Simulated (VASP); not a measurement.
Computed with PBE GGA + U (Dudarev), VASP's PBE PAW potentials (set 64) (plane waves; VASP).

VASP input:

### KPOINTS
```
Automatic mesh
0
Gamma
11 11 11
0 0 0
```

POSCAR:
```
ZnNi
1.0
  2.8891300000   0.0000000000   0.0000000000
  0.0000000000   2.8891300000   0.0000000000
  0.0000000000   0.0000000000   2.8891300000
Zn Ni
1 1
Direct
  0.5000000000   0.5000000000   0.5000000000
  0.0000000000   0.0000000000   0.0000000000
```

**INCAR**
```
LDAUPRINT  =  1
LWAVE  =  F
ALGO  =  Normal
LASPH  =  T
ISIF  =  2
LDAUL  =  2 2
LDAU  =  T
ISMEAR  =  1   # Methfessel-Paxton
SYSTEM  =  ZnNi
EDIFF  =  1E-6
LMAXMIX  =  4   # l cut-off of mixed one-centre charges
LDAUTYPE  =  2   # Dudarev
LREAL  =  F
SIGMA  =  0.1
LDAUJ  =  0 0
PREC  =  Accurate
GGA  =  PE   # PBE
NELM  =  100   # most electronic steps
LORBIT  =  10
ENCUT  =  400
LCHARG  =  F
LDAUU  =  6.0 6.0
```

POTCAR, in this order: Zn Ni (PBE.64 set). Program: vasp_std.

Question: What will the output report for the number of irreducible k-points (NKPTS), number of bands (NBANDS), largest plane-wave count, number of space-group operations, FFT grid (NGX, NGY, NGZ)?

Answer: 
```
Quantity                                      Result
--------------------------------------  ------------
number of irreducible k-points (NKPTS)            56
number of bands (NBANDS)                          15
largest plane-wave count                         461
number of space-group operations                  48
FFT grid (NGX, NGY, NGZ)                20 × 20 × 20
```

The structure comes from a computed database's ZnNi entry (Pm-3m); how it stands against other phases isn't given here. The cell was not relaxed at this level. The run is one of a series of settings (LDAU = .TRUE., LDAUJ = 0 0, LDAUL = 2 2, LDAUTYPE = 2, LDAUU = 6.0 6.0 against the base run), some of them coarse on purpose. The run is not spin-polarised, so no magnetic state was tried.
